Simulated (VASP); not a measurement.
These are PBE GGA, VASP's PBE PAW potentials (set 64) (plane waves; VASP) values and carry that method's errors.

Input for VASP

File KPOINTS:
```
Automatic mesh
0
Gamma
6 6 6
0 0 0
```

File POSCAR:
```
LaB6
8.305220
  0.5000000000   0.0000000000   0.0000000000
  0.0000000000   0.5000000000   0.0000000000
  0.0000000000   0.0000000000   0.5000000000
La B
1 6
Cart
 -0.0009675000  -0.0010485000   0.0018805000
  0.3999725000   0.2508275000   0.2502060000
  0.0997225000   0.2500925000   0.2475105000
  0.2499170000   0.3978995000   0.2503155000
  0.2525240000   0.0992885000   0.2500025000
  0.2476615000   0.2514680000   0.4009275000
  0.2511705000   0.2514725000   0.0991575000
```

INCAR:
```
GGA=PE
LMAXMIX=6   # l cut-off of mixed one-centre charges
SIGMA=0.05   # width (eV)
LWAVE=.FALSE.
ALGO=Normal
PREC=Accurate
SYSTEM=LaB6
NELM=100   # most electronic steps
ISMEAR=-1   # Fermi-Dirac
EDIFF=1E-6   # SCF stop (eV)
LCHARG=.FALSE.
LREAL=.FALSE.   # projection in real space or not
LASPH=.TRUE.   # aspherical one-centre terms
ISIF=2   # forces and stress, cell fixed
ENCUT=400   # plane-wave cut-off (eV)
```

POTCAR, in this order: La B (PBE.64 set). Program: vasp_std.

Output of the run:

**OSZICAR**
```
       N       E                     dE             d eps       ncg     rms          rms(c)
DAV:   1     0.214223641186E+03    0.21422E+03   -0.95597E+03  4040   0.164E+03
DAV:   2    -0.167166053498E+02   -0.23094E+03   -0.22315E+03  5656   0.313E+02
DAV:   3    -0.517245887194E+02   -0.35008E+02   -0.30125E+02  5974   0.161E+02
DAV:   4    -0.534376876527E+02   -0.17131E+01   -0.17008E+01  7226   0.324E+01
DAV:   5    -0.535078495142E+02   -0.70162E-01   -0.69805E-01  6288   0.530E+00    0.911E+00
DAV:   6    -0.493614283280E+02    0.41464E+01   -0.11033E+01  6128   0.207E+01    0.461E+00
DAV:   7    -0.490573359219E+02    0.30409E+00   -0.42743E+00  7032   0.126E+01    0.191E+00
DAV:   8    -0.491572370235E+02   -0.99901E-01   -0.22731E+00  7028   0.150E+01    0.140E+00
DAV:   9    -0.490420696724E+02    0.11517E+00   -0.29700E-01  6838   0.486E+00    0.720E-01
DAV:  10    -0.490207851384E+02    0.21285E-01   -0.27109E-01  7126   0.455E+00    0.174E-01
DAV:  11    -0.490204906432E+02    0.29450E-03   -0.11785E-02  6400   0.982E-01    0.113E-01
DAV:  12    -0.490201757780E+02    0.31487E-03   -0.10823E-03  7488   0.282E-01    0.654E-02
DAV:  13    -0.490199734057E+02    0.20237E-03   -0.15526E-03  7046   0.369E-01    0.573E-03
DAV:  14    -0.490199786689E+02   -0.52632E-05   -0.54216E-05  6048   0.618E-02    0.330E-03
DAV:  15    -0.490199786049E+02    0.64055E-07   -0.20808E-06  4944   0.133E-02
   1 F= -.49019979E+02 E0= -.49015315E+02  d E =-.932812E-02
```

**OUTCAR**
```
------------------------ aborting loop because EDIFF is reached ----------------------------------------
  FORCE on cell =-STRESS in cart. coord.  units (eV):
  Direction    XX          YY          ZZ          XY          YZ          ZX
  --------------------------------------------------------------------------------------
  Total        0.1364043      0.2047199      0.1061500      0.1440668     -0.0308807      0.0601381
  in kB        3.0519343      4.5804410      2.3750183      3.2233756     -0.6909308      1.3455400
  external PRESSURE =       3.3357979 kB  Pullay stress =       0.0000000 kB
  volume of cell :       71.61
      direct lattice vectors                 reciprocal lattice vectors
     4.152610000  0.000000000  0.000000000     0.240812405  0.000000000  0.000000000
     0.000000000  4.152610000  0.000000000     0.000000000  0.240812405  0.000000000
     0.000000000  0.000000000  4.152610000     0.000000000  0.000000000  0.240812405
 POSITION                                       TOTAL-FORCE (eV/Angst)
 -----------------------------------------------------------------------------------
      4.14457      4.14390      0.01562         0.054592      0.079737     -0.100484
      3.32186      2.08318      2.07802         0.102584     -0.183610     -0.018447
      0.82822      2.07707      2.05563         0.043735     -0.137148      0.254575
      2.07562      3.30464      2.07893         0.033423      0.721150     -0.013041
      2.09727      0.82461      2.07633        -0.286235      0.010948      0.029108
      2.05688      2.08850      3.32979         0.219163     -0.249950     -0.351383
      2.08603      2.08853      0.82352        -0.167263     -0.241125      0.199672
 -----------------------------------------------------------------------------------
    total drift:                               -0.000398     -0.000485      0.000742
  FREE ENERGIE OF THE ION-ELECTRON SYSTEM (eV)
  ---------------------------------------------------
  free  energy   TOTEN  =       -49.0199786049 eV

  energy  without entropy=      -49.0106504855  energy(sigma->0) =      -49.01531455
```
(Selected blocks of OUTCAR.)

File OUTCAR:
```
 val. band max:        8.6045995737   @ k =   0.3333   0.0000   0.5000

 cond. band min:       8.6136802544   @ k =   0.5000   0.0000   0.3333


 Fermi energy:         8.6120446672

 k-point     1 :       0.0000    0.0000    0.0000
  band No.  band energies     occupation
      1     -24.4739      2.00000
      2      -8.2093      2.00000
      3      -8.2070      2.00000
      4      -8.2048      2.00000
      5      -6.9518      2.00000
      6       0.6753      2.00000
      7       1.0143      2.00000
      8       1.0389      2.00000
      9       1.0892      2.00000
     10       1.5883      2.00000
     11       1.6687      2.00000
     12       6.6952      2.00000
     13       6.7202      2.00000
     14       6.7648      2.00000
     15       8.7735      0.07614
     16       8.8073      0.03946
     17       8.8319      0.02434
     18      10.0949      0.00000

 k-point     2 :       0.1667    0.0000    0.0000
  band No.  band energies     occupation
      1     -24.4677      2.00000
      2      -8.4653      2.00000
      3      -8.1880      2.00000
      4      -8.1854      2.00000
      5      -6.6755      2.00000
      6      -0.4818      2.00000
      7       1.0109      2.00000
      8       1.0576      2.00000
      9       1.2472      2.00000
     10       1.7426      2.00000
     11       2.9665      2.00000
     12       6.0703      2.00000
     13       6.1047      2.00000
     14       6.8152      2.00000
     15       7.7802      2.00000
     16       9.4804      0.00000
     17       9.5279      0.00000
     18      10.1589      0.00000

 k-point     3 :       0.0000    0.1667    0.0000
  band No.  band energies     occupation
      1     -24.4677      2.00000
      2      -8.4677      2.00000
      3      -8.1870      2.00000
      4      -8.1848      2.00000
      5      -6.6750      2.00000
      6      -0.4474      2.00000
      7       1.0042      2.00000
      8       1.0343      2.00000
      9       1.2311      2.00000
...
```

At this cut-off the stress carries a Pulay error, which pulls relaxed volumes low.

The structure comes from a computed database's LaB6 entry; how it stands against other phases isn't given here. The cell was not relaxed at this level, atoms are displaced from their ideal sites. The electron count is odd and the run is not spin-polarised, which forces a metal.
